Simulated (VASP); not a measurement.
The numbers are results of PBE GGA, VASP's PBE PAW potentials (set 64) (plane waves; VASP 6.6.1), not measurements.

VASP input:

**INCAR**
```
ALGO = Normal
EDIFF = 1E-6
EDIFFG = -0.02
ENCUT = 500
GGA = PE
IBRION = 2
ISIF = 3
ISMEAR = 0
LASPH = .TRUE.
LCHARG = .FALSE.
LMAXMIX = 4
LREAL = .FALSE.
LWAVE = .FALSE.
NELM = 100
NSW = 40
PREC = Accurate
PSTRESS = 200
SIGMA = 0.05
SYSTEM = CdSe
```

File POSCAR:
```
CdSe
1.0
  0.0000000000   2.9476390872   2.9476390872
  2.9476390872   0.0000000000   2.9476390872
  2.9476390872   2.9476390872   0.0000000000
Cd Se
1 1
Cartesian
  0.0000000000   0.0000000000   0.0000000000
  1.4738195436   1.4738195436   1.4738195436
```

### KPOINTS
```
kpoints
0
gamma
8 8 8
```

POTCAR, in this order: Cd Se (PBE.64 set). Program: vasp_std.

The run wrote:

**OUTCAR**
```
 ion  position               nearest neighbor table
   1  0.000  0.000  0.000-   2 2.55   2 2.55   2 2.55   2 2.55
   2  0.250  0.250  0.250-   1 2.55   1 2.55   1 2.55   1 2.55
  LATTYP: Found a face centered cubic cell.
 ALAT       =     5.8952781744
 Subroutine PRICEL returns:
 Original cell was already a primitive cell.
 Subroutine GETGRP returns: Found 24 space group operations
The static configuration has the point symmetry T_d .
The dynamic configuration has the point symmetry T_d .
 Subroutine INISYM returns: Found 24 space group operations
 Subroutine IBZKPT returns following result:
 Found     29 irreducible k-points:

 Following reciprocal coordinates:
            Coordinates               Weight
  0.000000  0.000000  0.000000      1.000000
  0.125000  0.000000  0.000000      8.000000
  0.250000  0.000000  0.000000      8.000000
  0.375000  0.000000  0.000000      8.000000
  0.500000  0.000000  0.000000      4.000000
  0.125000  0.125000  0.000000      6.000000
  0.250000  0.125000  0.000000     24.000000
  0.375000  0.125000  0.000000     24.000000
  0.500000  0.125000  0.000000     24.000000
 -0.375000  0.125000  0.000000     24.000000
 -0.250000  0.125000  0.000000     24.000000
 -0.125000  0.125000  0.000000     12.000000
  0.250000  0.250000  0.000000      6.000000
  0.375000  0.250000  0.000000     24.000000
  0.500000  0.250000  0.000000     24.000000
 -0.375000  0.250000  0.000000     24.000000
 -0.250000  0.250000  0.000000     12.000000
  0.375000  0.375000  0.000000      6.000000
  0.500000  0.375000  0.000000     24.000000
 -0.375000  0.375000  0.000000     12.000000
  0.500000  0.500000  0.000000      3.000000
  0.375000  0.250000  0.125000     24.000000
  0.500000  0.250000  0.125000     48.000000
 -0.375000  0.250000  0.125000     24.000000
...
```

**OSZICAR**
```
       N       E                     dE             d eps       ncg     rms          rms(c)
DAV:   1     0.109151161128E+03    0.10915E+03   -0.89919E+03   762   0.122E+03
DAV:   2    -0.152398033138E+01   -0.11068E+03   -0.10658E+03   914   0.295E+02
DAV:   3    -0.561874061383E+01   -0.40948E+01   -0.40875E+01   869   0.595E+01
DAV:   4    -0.563763993864E+01   -0.18899E-01   -0.18898E-01   844   0.401E+00
DAV:   5    -0.563775331521E+01   -0.11338E-03   -0.11338E-03   874   0.279E-01    0.806E+00
DAV:   6    -0.529279259867E+01    0.34496E+00   -0.63751E-01  1038   0.116E+01    0.602E+00
DAV:   7    -0.526862204675E+01    0.24171E-01   -0.19492E-01   819   0.347E+00    0.236E+00
DAV:   8    -0.526915193981E+01   -0.52989E-03   -0.20276E-02   794   0.221E+00    0.281E-01
DAV:   9    -0.526918047595E+01   -0.28536E-04   -0.24662E-03   829   0.815E-01    0.760E-02
DAV:  10    -0.526924310053E+01   -0.62625E-04   -0.26842E-04   819   0.256E-01    0.464E-02
DAV:  11    -0.526927769637E+01   -0.34596E-04   -0.60895E-05   759   0.611E-02    0.122E-02
DAV:  12    -0.526927846124E+01   -0.76487E-06   -0.47539E-06   949   0.336E-02
   1 F= 0.11247171E+01 E0= 0.11247171E+01  d E =0.112472E+01
       N       E                     dE             d eps       ncg     rms          rms(c)
DAV:   1    -0.148487308250E+02   -0.95795E+01   -0.18838E+02   859   0.182E+02    0.280E+01
DAV:   2    -0.419666315278E+01    0.10652E+02   -0.40692E+01   769   0.113E+02    0.592E+00
DAV:   3    -0.372976747927E+01    0.46690E+00   -0.22523E+00   794   0.162E+01    0.286E+00
DAV:   4    -0.361857917544E+01    0.11119E+00   -0.28184E-01   799   0.313E+00    0.177E+00
DAV:   5    -0.361842792684E+01    0.15125E-03   -0.15967E-02   916   0.185E+00    0.661E-01
DAV:   6    -0.361892467909E+01   -0.49675E-03   -0.65831E-03   854   0.850E-01    0.155E-01
DAV:   7    -0.361895178416E+01   -0.27105E-04   -0.25513E-04   854   0.164E-01    0.104E-01
DAV:   8    -0.361895354436E+01   -0.17602E-05   -0.53108E-05   869   0.703E-02    0.576E-03
DAV:   9    -0.361895494523E+01   -0.14009E-05   -0.20452E-06   764   0.155E-02    0.360E-03
DAV:  10    -0.361895539060E+01   -0.44536E-06   -0.56147E-07   562   0.655E-03
   2 F= 0.14046056E+01 E0= 0.14046056E+01  d E =0.279889E+00
       N       E                     dE             d eps       ncg     rms          rms(c)
DAV:   1    -0.832503517736E+01   -0.47061E+01   -0.74482E+01   794   0.135E+02    0.192E+01
DAV:   2    -0.535798568502E+01    0.29670E+01   -0.67465E+00   789   0.481E+01    0.834E+00
DAV:   3    -0.496886541856E+01    0.38912E+00   -0.67037E-01   854   0.116E+01    0.735E+00
DAV:   4    -0.487411333897E+01    0.94752E-01   -0.13091E-01   769   0.322E+00    0.188E+00
DAV:   5    -0.487082866743E+01    0.32847E-02   -0.53458E-03   819   0.803E-01    0.739E-01
DAV:   6    -0.487040672551E+01    0.42194E-03   -0.21446E-03   844   0.678E-01    0.162E-01
DAV:   7    -0.487050350681E+01   -0.96781E-04   -0.51659E-04   834   0.305E-01    0.612E-02
DAV:   8    -0.487051193829E+01   -0.84315E-05   -0.61871E-05   844   0.977E-02    0.162E-02
DAV:   9    -0.487051074739E+01    0.11909E-05   -0.82031E-06   809   0.405E-02    0.360E-03
DAV:  10    -0.487051098274E+01   -0.23535E-06   -0.29812E-07   517   0.478E-03
   3 F= 0.96901949E+00 E0= 0.96901949E+00  d E =-.155698E+00
       N       E                     dE             d eps       ncg     rms          rms(c)
DAV:   1    -0.485408022636E+01    0.16431E-01   -0.32921E-02   834   0.263E+00    0.292E-01
DAV:   2    -0.485259273051E+01    0.14875E-02   -0.36543E-03   819   0.109E+00    0.118E-01
DAV:   3    -0.485244252785E+01    0.15020E-03   -0.37990E-04   809   0.245E-01    0.991E-02
DAV:   4    -0.485243041747E+01    0.12110E-04   -0.42971E-05   769   0.687E-02    0.123E-02
DAV:   5    -0.485243026826E+01    0.14920E-06   -0.78248E-06   799   0.501E-02
   4 F= 0.96876620E+00 E0= 0.96876620E+00  d E =-.155951E+00
```

**OUTCAR**
```
------------------------ aborting loop because EDIFF is reached ----------------------------------------
  FORCE on cell =-STRESS in cart. coord.  units (eV):
  Direction    XX          YY          ZZ          XY          YZ          ZX
  --------------------------------------------------------------------------------------
  Total        5.8130828      5.8130828      5.8130828      0.0000000      0.0000000     -0.0000000
  in kB      199.7212363    199.7212363    199.7212363      0.0000000      0.0000000     -0.0000000
  external PRESSURE =      -0.2787637 kB  Pullay stress =     200.0000000 kB
  volume of cell :       46.63
      direct lattice vectors                 reciprocal lattice vectors
     0.000000000  2.856851171  2.856851171    -0.175017868  0.175017868  0.175017868
     2.856851171  0.000000000  2.856851171     0.175017868 -0.175017868  0.175017868
     2.856851171  2.856851171  0.000000000     0.175017868  0.175017868 -0.175017868
  FREE ENERGIE OF THE ION-ELECTRON SYSTEM (eV)
  ---------------------------------------------------
  free  energy   TOTEN  =        -4.8524302683 eV

  energy  without entropy=       -4.8524302683  energy(sigma->0) =       -4.85243027
  enthalpy is  TOTEN    =         0.9687662040 eV   P V=        5.8211964722

 reached required accuracy - stopping structural energy minimisation
```
(Selected blocks of OUTCAR.)

### CONTCAR
```
CdSe
   1.00000000000000
     0.0000000000000000    2.8568511709048408    2.8568511709048408
     2.8568511709048408    0.0000000000000000    2.8568511709048408
     2.8568511709048408    2.8568511709048408    0.0000000000000000
  Cd              Se
     1     1
Direct
     0.0000000000000000    0.0000000000000000    0.0000000000000000
     0.2500000000000000    0.2500000000000000    0.2500000000000000
```

Energy and stress use the plane-wave basis of the starting cell.

The compound is CdSe in the zinc blende structure, whereas wurtzite is the usual form at ambient pressure. This run relaxes it under an external pressure of 20 GPa, where real CdSe has the rock salt structure, so the compressed zinc blende cell is hypothetical. Symmetry was kept, so distortions that lower it aren't found.
